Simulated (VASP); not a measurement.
VASP ran on this input.

File POSCAR:
```
Cu3N
1
    3.7645176771    -0.0000000000     0.0000000000
    0.0000000000     3.7645176771     0.0000000000
   -0.0000000000     0.0000000000     3.7645176771
N Cu
1 3
Direct
  0.0000000000   0.0000000000   0.0000000000
  0.5000000000   0.0000000000   0.0000000000
  0.0000000000   0.0000000000   0.5000000000
  0.0000000000   0.5000000000   0.0000000000
```

KPOINTS:
```
K-points
0
Gamma
 5 5 5
```

### INCAR
```
ALGO=Normal
EDIFF=1E-6
EDIFFG=-0.02
ENCUT=520
IBRION=2
ISIF=3
ISMEAR=0
LASPH=.TRUE.
LCHARG=.FALSE.
LMAXMIX=4
LMIXTAU=.TRUE.
LREAL=.FALSE.
LWAVE=.FALSE.
METAGGA=R2SCAN
NELM=100
NSW=60
PREC=Accurate
SIGMA=0.05
SYSTEM=Cu3N
```

POTCAR, in this order: N Cu (PBE.64 set). Program: vasp_std.

Q: Write an equivalent input for the unnamed code.

A: One equivalent input (not run):
Unnamed-code input:
```yaml
crystal:
  lattice:
    - [3.7645177, 0.0000000, 0.0000000]
    - [0.0000000, 3.7645177, 0.0000000]
    - [0.0000000, 0.0000000, 3.7645177]
  atoms:
    - { symbol: N, position: [0.0000000, 0.0000000, 0.0000000] }
    - { symbol: Cu, position: [0.5000000, 0.0000000, 0.0000000] }
    - { symbol: Cu, position: [0.0000000, 0.0000000, 0.5000000] }
    - { symbol: Cu, position: [0.0000000, 0.5000000, 0.0000000] }
kpoints:
  mp_grid: { grid: [5, 5, 5] }
hamiltonian:
  xc: r2scan
  pseudopotentials: { kind: paw }
scf:
  occupations: { method: gaussian, width: 0.05 }
  max_iter: 100
relax:
  max_steps: 60
  f_tol: 0.02
  cell: {}
output: { forces: true, stress: true, eigenvalues: true }
```
The two are equivalent in intent, not identical: each code has its own PAW files, so the cut-off isn't converted (ENCUT is set for VASP's; basis.ecutwfc is left out, and the unnamed code then takes the one that its files recommend); the unnamed code stops its SCF on the density residual and VASP on the energy change (EDIFF).

The structure was generated: Cu3N was put into the ReO3 type (Pm-3m), which need not be its known phase. This run relaxes it. Symmetry was kept, so distortions that lower it aren't found. The start is the result of an earlier pass.
